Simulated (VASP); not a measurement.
A VASP calculation is set up with these files.

**POSCAR**
```
RhC
1
    3.7205760000     0.0000000000     0.0000000000
   -1.8602880000     3.2221140000     0.0000000000
    0.0000000000     0.0000000000     5.1855730000
Rh C
2 2
Direct
  0.0000000000   0.0000000000   0.0000000000
  0.0000000000   0.0000000000   0.5000000000
  0.3333330000   0.6666670000   0.2500000000
  0.6666670000   0.3333330000   0.7500000000
```

KPOINTS:
```
Automatic mesh
0
Gamma
5 5 4
0 0 0
```

**INCAR**
```
SYSTEM = RhC
PREC = Accurate
ENCUT = 300
EDIFF = 1E-6
NELM = 100
ALGO = Normal
LREAL = .FALSE.
LASPH = .TRUE.
ISMEAR = 0
SIGMA = 0.05
GGA = PE
LMAXMIX = 4
LWAVE = .FALSE.
LCHARG = .FALSE.
ISIF = 3
IBRION = 2
NSW = 40
EDIFFG = -0.01
```

POTCAR, in this order: Rh_pv C (PBE.64 set). Program: vasp_std.

### Question
What happens when VASP runs on this input?

### Answer
There is a fault: ENCUT is too low for a cell relaxation, so Pulay stress biases the volume. The run ends without an error. Against the sound run, the energy per atom (σ→0) drops by 0.128 eV/atom; the volume drops by 0.7 %. Both runs keep the plane waves chosen for the start cell while the volume shrinks from 62.17 to about 41 Å³, so these shifts are not those between fresh runs at the two cutoffs.

File standard output:
```
...
DAV:   7    -0.299141849534E+02   -0.52989E-04   -0.23104E-04   753   0.951E-02    0.214E-02
DAV:   8    -0.299141892959E+02   -0.43426E-05   -0.99556E-06   787   0.220E-02    0.857E-03
DAV:   9    -0.299141897589E+02   -0.46295E-06   -0.65456E-07   345   0.578E-03
   6 F= -.29914190E+02 E0= -.29913507E+02  d E =-.467985E+00
 curvature:  -0.14 expect dE=-0.679E-02 dE for cont linesearch -0.129E-03
 ZBRENT: interpolating
 opt :   0.5383  next Energy=   -29.914819 (dE=-0.469E+00)
 bond charge predicted
       N       E                     dE             d eps       ncg     rms          rms(c)
DAV:   1    -0.299242819348E+02   -0.10093E-01   -0.31669E-01   690   0.472E+00    0.635E-01
DAV:   2    -0.299164101033E+02    0.78718E-02   -0.28682E-02   773   0.159E+00    0.346E-01
DAV:   3    -0.299143942909E+02    0.20158E-02   -0.59138E-03   756   0.674E-01    0.159E-01
DAV:   4    -0.299138072381E+02    0.58705E-03   -0.24625E-03   767   0.358E-01    0.459E-02
DAV:   5    -0.299138153487E+02   -0.81105E-05   -0.11177E-04   726   0.784E-02    0.193E-02
DAV:   6    -0.299138161616E+02   -0.81297E-06   -0.84259E-06   762   0.232E-02
   7 F= -.29913816E+02 E0= -.29913057E+02  d E =-.467612E+00
 curvature:  -0.68 expect dE=-0.317E-01 dE for cont linesearch -0.463E-03
 ZBRENT: interpolating
 opt :   0.5253  next Energy=   -29.914065 (dE=-0.468E+00)
 bond charge predicted
       N       E                     dE             d eps       ncg     rms          rms(c)
DAV:   1    -0.299165220430E+02   -0.27067E-02   -0.67866E-02   690   0.219E+00    0.293E-01
DAV:   2    -0.299148513427E+02    0.16707E-02   -0.62834E-03   781   0.743E-01    0.161E-01
DAV:   3    -0.299144082431E+02    0.44310E-03   -0.12767E-03   756   0.313E-01    0.743E-02
DAV:   4    -0.299142807661E+02    0.12748E-03   -0.52756E-04   753   0.165E-01    0.211E-02
DAV:   5    -0.299142812838E+02   -0.51769E-06   -0.23553E-05   726   0.358E-02    0.933E-03
DAV:   6    -0.299142807008E+02    0.58293E-06   -0.17616E-06   496   0.112E-02
   8 F= -.29914281E+02 E0= -.29913546E+02  d E =-.468076E+00
 curvature:  -0.37 expect dE=-0.173E-01 dE for cont linesearch -0.156E-06
 trial: gam=-0.02939 g(F)=  0.869E-41 g(S)=  0.473E-01 ort =-0.961E-03 (trialstep = 0.848E+00)
 search vector abs. value=  0.493E-01
 bond charge predicted
       N       E                     dE             d eps       ncg     rms          rms(c)
DAV:   1    -0.309515842685E+02   -0.10373E+01   -0.15310E+01   698   0.446E+01    0.785E+00
DAV:   2    -0.304010044684E+02    0.55058E+00   -0.85768E+00   798   0.272E+01    0.512E+00
DAV:   3    -0.299135304021E+02    0.48747E+00   -0.14407E+00   750   0.104E+01    0.181E+00
DAV:   4    -0.299046813677E+02    0.88490E-02   -0.19524E-01   704   0.279E+00    0.481E-01
DAV:   5    -0.299044055726E+02    0.27580E-03   -0.55910E-03   760   0.485E-01    0.320E-01
DAV:   6    -0.299045752209E+02   -0.16965E-03   -0.16279E-03   767   0.297E-01    0.404E-02
DAV:   7    -0.299045650544E+02    0.10166E-04   -0.10409E-04   791   0.631E-02    0.152E-02
DAV:   8    -0.299045676254E+02   -0.25710E-05   -0.48702E-06   720   0.177E-02    0.244E-03
DAV:   9    -0.299045677127E+02   -0.87262E-07   -0.53326E-07   359   0.509E-03
   9 F= -.29904568E+02 E0= -.29903534E+02  d E =0.971299E-02
 trial-energy change:    0.009713  1 .order    0.008812   -0.040176    0.057800
 step:   0.3366(harm=  0.3478)  dis= 0.00000  next Energy=   -29.922196 (dE=-0.792E-02)
 bond charge predicted
       N       E                     dE             d eps       ncg     rms          rms(c)
DAV:   1    -0.302950871010E+02   -0.39052E+00   -0.54792E+00   690   0.262E+01    0.519E+00
DAV:   2    -0.300904570137E+02    0.20463E+00   -0.28138E+00   735   0.160E+01    0.290E+00
DAV:   3    -0.299284218934E+02    0.16204E+00   -0.47025E-01   742   0.623E+00    0.722E-01
DAV:   4    -0.299228840440E+02    0.55378E-02   -0.81111E-02   718   0.178E+00    0.264E-01
DAV:   5    -0.299219768478E+02    0.90720E-03   -0.28660E-03   728   0.329E-01    0.155E-01
DAV:   6    -0.299221431045E+02   -0.16626E-03   -0.86638E-04   741   0.212E-01    0.455E-02
DAV:   7    -0.299221031695E+02    0.39935E-04   -0.11247E-04   768   0.605E-02    0.110E-02
DAV:   8    -0.299221027502E+02    0.41933E-06   -0.59776E-06   731   0.165E-02
  10 F= -.29922103E+02 E0= -.29921274E+02  d E =-.782205E-02
 curvature:  -0.18 expect dE=-0.486E-06 dE for cont linesearch -0.322E-06
 trial: gam=-0.00681 g(F)=  0.299E-40 g(S)=  0.269E-05 ort = 0.296E-03 (trialstep = 0.746E+00)
 search vector abs. value=  0.935E-06
 reached required accuracy - stopping structural energy minimisation
```

OUTCAR:
```
------------------------ aborting loop because EDIFF is reached ----------------------------------------
  FORCE on cell =-STRESS in cart. coord.  units (eV):
  Direction    XX          YY          ZZ          XY          YZ          ZX
  --------------------------------------------------------------------------------------
  Total        0.0042361      0.0042361      0.0136688      0.0000000      0.0000000      0.0000000
  in kB        0.1654193      0.1654193      0.5337632      0.0000000      0.0000000      0.0000000
  external PRESSURE =       0.2882006 kB  Pullay stress =       0.0000000 kB
  volume of cell :       41.03
      direct lattice vectors                 reciprocal lattice vectors
     3.043261042  0.000000000  0.000000000     0.328594881  0.189714320 -0.000000000
    -1.521630521  2.635541689 -0.000000000    -0.000000000  0.379428641 -0.000000000
    -0.000000000  0.000000000  5.115460065    -0.000000000  0.000000000  0.195485838
 POSITION                                       TOTAL-FORCE (eV/Angst)
 -----------------------------------------------------------------------------------
     -0.00000      0.00000     -0.00000         0.000000      0.000000     -0.000000
     -0.00000      0.00000      2.55773         0.000000     -0.000000     -0.000000
     -0.00000      1.75703      1.27887         0.000000     -0.000000      0.000000
      1.52163      0.87851      3.83660        -0.000000      0.000000     -0.000000
 -----------------------------------------------------------------------------------
    total drift:                                0.000000     -0.000000      0.000000
  FREE ENERGIE OF THE ION-ELECTRON SYSTEM (eV)
  ---------------------------------------------------
  free  energy   TOTEN  =       -29.9221027502 eV

  energy  without entropy=      -29.9204448415  energy(sigma->0) =      -29.92127380

 reached required accuracy - stopping structural energy minimisation
```
(Selected blocks of OUTCAR.)

To mend it, set ENCUT = 520, then restart from the relaxed cell so that the basis is chosen anew.

The first run at ENCUT = 520, before any restart (PBE GGA, plane waves, VASP's PBE PAW potentials (set 64)), converges, and its OSZICAR ends with
```
  11 F= -.29409104E+02 E0= -.29407882E+02  d E =-.242269E-04
```

The structure was generated: RhC was put into the NiAs type (P6_3/mmc), which need not be its known phase.
